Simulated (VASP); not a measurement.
OSZICAR of a VASP run on PbSe (rock salt):

**OSZICAR**
```
       N       E                     dE             d eps       ncg     rms          rms(c)
DAV:   1     0.159088496655E+03    0.15909E+03   -0.98136E+03   448   0.149E+03
DAV:   2     0.471207260091E+01   -0.15438E+03   -0.15121E+03   472   0.358E+02
DAV:   3    -0.814775960745E+01   -0.12860E+02   -0.12414E+02   598   0.105E+02
DAV:   4    -0.843104288427E+01   -0.28328E+00   -0.28299E+00   492   0.188E+01
DAV:   5    -0.844099455054E+01   -0.99517E-02   -0.99514E-02   588   0.353E+00    0.280E+00
DAV:   6    -0.816688754204E+01    0.27411E+00   -0.72308E-01   656   0.692E+00    0.162E+00
DAV:   7    -0.816187800803E+01    0.50095E-02   -0.12181E-01   508   0.199E+00    0.866E-01
DAV:   8    -0.816509125833E+01   -0.32133E-02   -0.12600E-02   514   0.150E+00    0.141E-01
DAV:   9    -0.816475938278E+01    0.33188E-03   -0.23350E-03   674   0.584E-01    0.499E-02
DAV:  10    -0.816482317691E+01   -0.63794E-04   -0.19328E-04   472   0.103E-01    0.193E-02
DAV:  11    -0.816482784948E+01   -0.46726E-05   -0.76672E-05   562   0.103E-01    0.644E-03
DAV:  12    -0.816482804603E+01   -0.19655E-06   -0.46361E-06   544   0.180E-02
   1 F= -.81648280E+01 E0= -.81648262E+01  d E =-.368134E-05
```

**Question.** Which electronic solver shows in the log?

**Answer.** It is blocked Davidson (ALGO = Normal, or the opening steps of other solvers). The INCAR had ALGO = Normal.

**Question.** Can the final energy be trusted as converged?

**Answer.** The run converged. It stopped with EDIFF = 1E-6, NELM = 100 (PBE GGA, plane waves, VASP's PBE PAW potentials (set 64)).

The compound is PbSe in the rock salt structure. The cell was held fixed at a cubic lattice constant of 6.089 Å, which isn't PBE's minimum: a pressure of 3.3 GPa remains.
